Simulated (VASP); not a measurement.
Calculation: r2SCAN meta-GGA, VASP's PBE PAW potentials (set 64) (plane waves; VASP).

A VASP calculation is set up with these files.

File KPOINTS:
```
Automatic mesh
0
Gamma
6 10 1
0 0 0
```

### POSCAR
```
C
1
    4.2554460320     0.0000000000     0.0000000000
    0.0000000000     2.4595622114     0.0000000000
    0.0000000000     0.0000000000    10.3925696851
C
4
Direct
  0.6665723798   1.0000000000   0.5000054953
  0.8334276202   0.5000000000   0.5000054953
  0.3334276202   0.0000000000   0.4999945047
  0.1665723798   0.5000000000   0.4999945047
```

### INCAR
```
SYSTEM = C
PREC = Accurate
ENCUT = 520
EDIFF = 1E-7
NELM = 100
ALGO = Normal
LREAL = .FALSE.
LASPH = .TRUE.
ISMEAR = -5
METAGGA = R2SCAN
LMIXTAU = .TRUE.
LWAVE = .FALSE.
LCHARG = .FALSE.
LORBIT = 11
NEDOS = 601
ISIF = 2
LEFG = .TRUE.
```

**KPOINTS_OPT**
```
k-points along high-symmetry lines
15
Line-mode
Reciprocal
  0.000000   0.000000   0.000000 ! GAMMA
  0.000000  -0.500000   0.000000 ! X

  0.000000   0.000000   0.000000 ! GAMMA
 -0.500000   0.000000   0.000000 ! Z

 -0.500000   0.000000   0.000000 ! Z
 -0.500000  -0.500000   0.000000 ! U

  0.000000  -0.500000   0.000000 ! X
 -0.500000  -0.500000   0.000000 ! U
```

POTCAR, in this order: C (PBE.64 set). Program: vasp_std.

The run wrote:

OSZICAR:
```
       N       E                     dE             d eps       ncg     rms          rms(c)
DAV:   1     0.104815792945E+03    0.10482E+03   -0.66340E+03   584   0.105E+03
DAV:   2    -0.328344617558E+02   -0.13765E+03   -0.12620E+03   940   0.224E+02
DAV:   3    -0.453687995226E+02   -0.12534E+02   -0.12420E+02   684   0.798E+01
DAV:   4    -0.456505601645E+02   -0.28176E+00   -0.28075E+00   728   0.145E+01
DAV:   5    -0.456591832072E+02   -0.86230E-02   -0.86121E-02   720   0.239E+00    0.827E+00
DAV:   6    -0.423918451325E+02    0.32673E+01   -0.19299E+00   652   0.103E+01    0.597E+00
DAV:   7    -0.381818575119E+02    0.42100E+01   -0.36931E-01   708   0.608E+00    0.138E+00
DAV:   8    -0.394885784860E+02   -0.13067E+01   -0.11727E+00   632   0.847E+00    0.139E+00
DAV:   9    -0.403035696460E+02   -0.81499E+00   -0.20516E-01   604   0.446E+00    0.240E-01
DAV:  10    -0.395858984333E+02    0.71767E+00   -0.18644E-01   612   0.343E+00    0.236E-01
DAV:  11    -0.395687971150E+02    0.17101E-01   -0.29807E-03   648   0.541E-01    0.163E-01
DAV:  12    -0.395083712994E+02    0.60426E-01   -0.27980E-02   576   0.152E+00    0.163E-01
DAV:  13    -0.397180537318E+02   -0.20968E+00   -0.92380E-02   576   0.301E+00    0.243E-01
DAV:  14    -0.397460068205E+02   -0.27953E-01   -0.46245E-03   584   0.722E-01    0.192E-01
DAV:  15    -0.397279924187E+02    0.18014E-01   -0.19334E-02   600   0.165E+00    0.934E-02
DAV:  16    -0.396890085238E+02    0.38984E-01   -0.77844E-03   576   0.112E+00    0.109E-01
DAV:  17    -0.396824195086E+02    0.65890E-02   -0.55244E-03   576   0.814E-01    0.773E-02
DAV:  18    -0.396854506882E+02   -0.30312E-02   -0.40443E-04   576   0.252E-01    0.562E-02
DAV:  19    -0.396850698407E+02    0.38085E-03   -0.93410E-04   576   0.372E-01    0.247E-02
DAV:  20    -0.396857282685E+02   -0.65843E-03   -0.21282E-04   592   0.219E-01    0.206E-02
DAV:  21    -0.396853160315E+02    0.41224E-03   -0.28489E-04   580   0.187E-01    0.668E-03
DAV:  22    -0.396852997687E+02    0.16263E-04   -0.16954E-05   664   0.394E-02    0.416E-03
DAV:  23    -0.396852996875E+02    0.81197E-07   -0.24140E-06   584   0.194E-02    0.412E-03
DAV:  24    -0.396853049127E+02   -0.52252E-05   -0.39625E-06   580   0.271E-02    0.168E-03
DAV:  25    -0.396852841026E+02    0.20810E-04   -0.34724E-06   576   0.216E-02    0.705E-04
DAV:  26    -0.396852997130E+02   -0.15610E-04   -0.97111E-07   576   0.135E-02    0.825E-04
DAV:  27    -0.396852969330E+02    0.27800E-05   -0.27287E-07   592   0.595E-03    0.237E-04
DAV:  28    -0.396852967471E+02    0.18586E-06   -0.50139E-08   408   0.289E-03    0.904E-05
DAV:  29    -0.396852966594E+02    0.87753E-07   -0.62960E-08   384   0.350E-03
   1 F= -.39685297E+02 E0= -.39685297E+02  d E =0.000000E+00
       N       E                     dE             ncg
       N       E                     dE             ncg
       N       E                     dE             ncg
```

OUTCAR:
```
------------------------ aborting loop because EDIFF is reached ----------------------------------------
  FORCE on cell =-STRESS in cart. coord.  units (eV):
  Direction    XX          YY          ZZ          XY          YZ          ZX
  --------------------------------------------------------------------------------------
  Total        0.2851188     -0.3656613     -0.0256399      0.0000000      0.0000000      0.0000000
  in kB        4.1996261     -5.3859674     -0.3776608      0.0000000      0.0000000      0.0000000
  external PRESSURE =      -0.5213340 kB  Pullay stress =       0.0000000 kB
  volume of cell :      108.77
      direct lattice vectors                 reciprocal lattice vectors
     4.255446032  0.000000000  0.000000000     0.234992993  0.000000000  0.000000000
     0.000000000  2.459562211  0.000000000     0.000000000  0.406576421  0.000000000
     0.000000000  0.000000000 10.392569685     0.000000000  0.000000000  0.096222593
 POSITION                                       TOTAL-FORCE (eV/Angst)
 -----------------------------------------------------------------------------------
      2.83656      0.00000      5.19634         0.170573      0.000000     -0.000584
      3.54661      1.22978      5.19634        -0.170573      0.000000     -0.000584
      1.41888      0.00000      5.19623        -0.170573     -0.000000      0.000584
      0.70884      1.22978      5.19623         0.170573      0.000000      0.000584
 -----------------------------------------------------------------------------------
    total drift:                               -0.000000      0.000000     -0.000000
  FREE ENERGIE OF THE ION-ELECTRON SYSTEM (eV)
  ---------------------------------------------------
  free  energy   TOTEN  =       -39.6852966594 eV

  energy  without entropy=      -39.6852966594  energy(sigma->0) =      -39.68529666

 total charge

# of ion       s       p       d       tot
------------------------------------------
    1        0.878   1.785   0.000   2.664
    2        0.878   1.785   0.000   2.664
    3        0.878   1.785   0.000   2.664
    4        0.878   1.785   0.000   2.664
--------------------------------------------------
tot          3.512   7.142   0.000  10.654

 Electric field gradients after diagonalization (V/A^2)
 (convention: |V_zz| > |V_xx| > |V_yy|)
----------------------------------------------------------------------
 ion       V_xx      V_yy      V_zz     asymmetry (V_yy - V_xx)/ V_zz
----------------------------------------------------------------------
   1     -16.207   -15.906    32.113       0.009
   2     -16.207   -15.906    32.113       0.009
   3     -16.207   -15.906    32.113       0.009
   4     -16.207   -15.906    32.113       0.009
```
(Selected blocks of OUTCAR.)

The cell holds a wide vacuum, so values per volume refer to the whole cell.

The cell is a sheet with vacuum, built from a generated structure: flat, very nearly ideal graphene in a rectangular four-atom cell. The 6 × 10 mesh misses graphene's Dirac point at (0, 1/3, 0) and lacks the sheet's hexagonal symmetry, so the forces and the uneven in-plane stress come in part from the mesh and aren't converged.
